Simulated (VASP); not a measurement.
Method: PBE GGA, VASP's PBE PAW potentials (set 64) (plane waves; VASP).

VASP ran on this input.

**INCAR**
```
SYSTEM = Mg2Ge
PREC = Accurate; ENCUT = 500; LREAL = .FALSE.
LASPH = .TRUE.
EDIFF = 1E-6; NELM = 100; ALGO = Normal
LMAXMIX = 4
ISMEAR = 0; SIGMA = 0.05
GGA = PE
IBRION = 2; NSW = 40; ISIF = 3
EDIFFG = -0.02; PSTRESS = 50
LWAVE = .FALSE.; LCHARG = .FALSE.
```

KPOINTS:
```
K-points
0
Gamma
6 6 6
0 0 0
```

File POSCAR:
```
Mg2Ge
1
    0.0000000000     3.1186636464     3.1186636464
    3.1186636464     0.0000000000     3.1186636464
    3.1186636464     3.1186636464     0.0000000000
Mg Ge
2 1
Direct
  0.2500000000   0.2500000000   0.2500000000
  0.7500000000   0.7500000000   0.7500000000
  0.0000000000   0.0000000000   0.0000000000
```

POTCAR, in this order: Mg Ge_d (PBE.64 set). Program: vasp_std.

Output

File OSZICAR:
```
       N       E                     dE             d eps       ncg     rms          rms(c)
DAV:   1     0.830971333969E+02    0.83097E+02   -0.92234E+03   441   0.231E+03
DAV:   2     0.175844176109E+01   -0.81339E+02   -0.78770E+02   431   0.442E+02
DAV:   3    -0.844639226086E+01   -0.10205E+02   -0.10158E+02   536   0.101E+02
DAV:   4    -0.873895014810E+01   -0.29256E+00   -0.29247E+00   476   0.177E+01
DAV:   5    -0.874528976521E+01   -0.63396E-02   -0.63394E-02   555   0.288E+00    0.340E+00
DAV:   6    -0.834686973219E+01    0.39842E+00   -0.53904E-01   496   0.430E+00    0.182E+00
DAV:   7    -0.825843053546E+01    0.88439E-01   -0.28945E-01   496   0.382E+00    0.532E-01
DAV:   8    -0.825912054485E+01   -0.69001E-03   -0.17214E-02   496   0.227E+00    0.131E-01
DAV:   9    -0.825908903553E+01    0.31509E-04   -0.13460E-03   511   0.659E-01    0.352E-02
DAV:  10    -0.825909116477E+01   -0.21292E-05   -0.15874E-04   446   0.123E-01    0.125E-02
DAV:  11    -0.825909406996E+01   -0.29052E-05   -0.20227E-05   501   0.647E-02    0.601E-03
DAV:  12    -0.825909373472E+01    0.33524E-06   -0.58243E-06   506   0.229E-02
   1 F= -.63659001E+01 E0= -.63656733E+01  d E =-.636590E+01
```

### OUTCAR
```
------------------------ aborting loop because EDIFF is reached ----------------------------------------
  FORCE on cell =-STRESS in cart. coord.  units (eV):
  Direction    XX          YY          ZZ          XY          YZ          ZX
  --------------------------------------------------------------------------------------
  Total        1.8780296      1.8780296      1.8780296     -0.0000000     -0.0000000     -0.0000000
  in kB       49.5995116     49.5995116     49.5995116     -0.0000000     -0.0000000     -0.0000000
  external PRESSURE =      -0.4004884 kB  Pullay stress =      50.0000000 kB
  volume of cell :       60.66
      direct lattice vectors                 reciprocal lattice vectors
     0.000000000  3.118663646  3.118663646    -0.160325080  0.160325080  0.160325080
     3.118663646  0.000000000  3.118663646     0.160325080 -0.160325080  0.160325080
     3.118663646  3.118663646  0.000000000     0.160325080  0.160325080 -0.160325080
  FREE ENERGIE OF THE ION-ELECTRON SYSTEM (eV)
  ---------------------------------------------------
  free  energy   TOTEN  =        -8.2590937347 eV

  energy  without entropy=       -8.2586401766  energy(sigma->0) =       -8.25886696
  enthalpy is  TOTEN    =        -6.3659001198 eV   P V=        1.8931936149

 reached required accuracy - stopping structural energy minimisation
```
(Selected blocks of OUTCAR.)

File OUTCAR:
```
 val. band max:        3.9656343604   @ k =   0.0000   0.0000   0.0000

 cond. band min:       4.0395752017   @ k =   0.5000   0.5000   0.0000


 Fermi energy:         4.0026032233

 k-point     1 :       0.0000    0.0000    0.0000
  band No.  band energies     occupation
      1     -19.6930      2.00000
      2     -19.6930      2.00000
      3     -19.6930      2.00000
      4     -19.6715      2.00000
      5     -19.6715      2.00000
      6      -6.0894      2.00000
      7       3.9656      1.70439
      8       3.9656      1.70427
      9       3.9656      1.70427
     10       5.4071      0.00000
     11       6.9359      0.00000
     12       6.9359      0.00000
     13       6.9359      0.00000

 k-point     2 :       0.1667    0.0000    0.0000
  band No.  band energies     occupation
      1     -19.6930      2.00000
      2     -19.6927      2.00000
      3     -19.6927      2.00000
      4     -19.6715      2.00000
      5     -19.6715      2.00000
      6      -5.8435      2.00000
      7       2.0235      2.00000
      8       3.7050      2.00000
      9       3.7050      2.00000
     10       5.8840      0.00000
     11       7.3562      0.00000
     12       7.3562      0.00000
     13       8.0421      0.00000

 k-point     3 :       0.3333    0.0000    0.0000
  band No.  band energies     occupation
      1     -19.6929      2.00000
      2     -19.6920      2.00000
      3     -19.6920      2.00000
      4     -19.6714      2.00000
      5     -19.6714      2.00000
      6      -5.2039      2.00000
      7      -0.1170      2.00000
      8       3.3436      2.00000
      9       3.3436      2.00000
     10       5.4558      0.00000
     11       7.1000      0.00000
     12       7.1000      0.00000
     13       9.2500      0.00000

 k-point     4 :       0.5000    0.0000    0.0000
  band No.  band energies     occupation
      1     -19.6928      2.00000
      2     -19.6917      2.00000
      3     -19.6917      2.00000
...
```

The compound is Mg2Ge in the antifluorite structure. It was relaxed first under an external pressure of 5 GPa.
